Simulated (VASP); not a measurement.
VASP input:

### INCAR
```
SYSTEM = K2S
PREC = Accurate
ENCUT = 400
EDIFF = 1E-6
NELM = 100
ALGO = Normal
LREAL = .FALSE.
LASPH = .TRUE.
ISMEAR = 0
SIGMA = 0.05
GGA = PE
LWAVE = .FALSE.
LCHARG = .FALSE.
ISIF = 2
```

### POSCAR
```
K2S
1
    0.0000000000     3.7791000000     3.7791000000
    3.7791000000     0.0000000000     3.7791000000
    3.7791000000     3.7791000000     0.0000000000
K S
2 1
Cartesian
  0.2500000000   0.2500000000   0.2500000000
  0.7500000000   0.7500000000   0.7500000000
  0.0000000000   0.0000000000   0.0000000000
```

**KPOINTS**
```
Automatic mesh
0
Gamma
4 4 4
0 0 0
```

POTCAR, in this order: K_sv S (PBE.64 set). Program: vasp_std.

Problem. What happens when VASP runs on this input?

Solution. There is a fault: fractional coordinates stand under the word Cartesian. VASP stops with an error: EDDAV: Call to ZHEGV failed. Returncode = 16 2 16 ----> I REFUSE TO CONTINUE WITH THIS SICK JOB ... BYE!!! <----

### standard output
```
 POSCAR found type information on POSCAR K S
 POSCAR found :  2 types and       3 ions
 Reading from existing POTCAR
 Reading from existing POTCAR
 LDA part: xc-table for (Slater+PW92), standard interpolation

 -----------------------------------------------------------------------------
|                                                                             |
|           W    W    AA    RRRRR   N    N  II  N    N   GGGG   !!!           |
|           W    W   A  A   R    R  NN   N  II  NN   N  G    G  !!!           |
|           W    W  A    A  R    R  N N  N  II  N N  N  G       !!!           |
|           W WW W  AAAAAA  RRRRR   N  N N  II  N  N N  G  GGG   !            |
|           WW  WW  A    A  R   R   N   NN  II  N   NN  G    G                |
|           W    W  A    A  R    R  N    N  II  N    N   GGGG   !!!           |
|                                                                             |
|     The distance between some ions is very small. Please check the          |
|     nearest-neighbor list in the OUTCAR file.                               |
|     I HOPE YOU KNOW WHAT YOU ARE DOING!                                     |
|                                                                             |
 -----------------------------------------------------------------------------

 POSCAR, INCAR and KPOINTS ok, starting setup
 WAVECAR not read
 entering main loop
       N       E                     dE             d eps       ncg     rms          rms(c)
DAV:   1     0.100152878480E+04    0.10015E+04   -0.15071E+04   632   0.119E+03
DAV:   2     0.797935101979E+03   -0.20359E+03   -0.20131E+03   768   0.395E+02
DAV:   3     0.786856870143E+03   -0.11078E+02   -0.10920E+02   480   0.956E+01
DAV:   4     0.786587447025E+03   -0.26942E+00   -0.26940E+00   568   0.133E+01
DAV:   5     0.786561144410E+03   -0.26303E-01   -0.26302E-01   568   0.313E+00    0.177E+03
DAV:   6     0.855462744018E+03    0.68902E+02   -0.11859E+02   416   0.137E+02    0.343E+02

 -----------------------------------------------------------------------------
|                                                                             |
|     EEEEEEE  RRRRRR   RRRRRR   OOOOOOO  RRRRRR      ###     ###     ###     |
|     E        R     R  R     R  O     O  R     R     ###     ###     ###     |
|     E        R     R  R     R  O     O  R     R     ###     ###     ###     |
|     EEEEE    RRRRRR   RRRRRR   O     O  RRRRRR       #       #       #      |
|     E        R   R    R   R    O     O  R   R                               |
|     E        R    R   R    R   O     O  R    R      ###     ###     ###     |
|     EEEEEEE  R     R  R     R  OOOOOOO  R     R     ###     ###     ###     |
|                                                                             |
|     EDDAV: Call to ZHEGV failed. Returncode = 16 2 16                       |
|                                                                             |
|       ---->  I REFUSE TO CONTINUE WITH THIS SICK JOB ... BYE!!! <----       |
|                                                                             |
 -----------------------------------------------------------------------------
```

To mend it, correct POSCAR.
**POSCAR**
```
K2S
1
    0.0000000000     3.7791000000     3.7791000000
    3.7791000000     0.0000000000     3.7791000000
    3.7791000000     3.7791000000     0.0000000000
K S
2 1
Direct
  0.2500000000   0.2500000000   0.2500000000
  0.7500000000   0.7500000000   0.7500000000
  0.0000000000   0.0000000000   0.0000000000
```
The mended run (PBE GGA, plane waves, VASP's PBE PAW potentials (set 64)) converges, and its OSZICAR ends with
```
   1 F= -.94135694E+01 E0= -.94135694E+01  d E =-.414406E-13
```

The compound is K2S in the antifluorite structure. The cell was not relaxed at this level, atoms are displaced from their ideal sites.
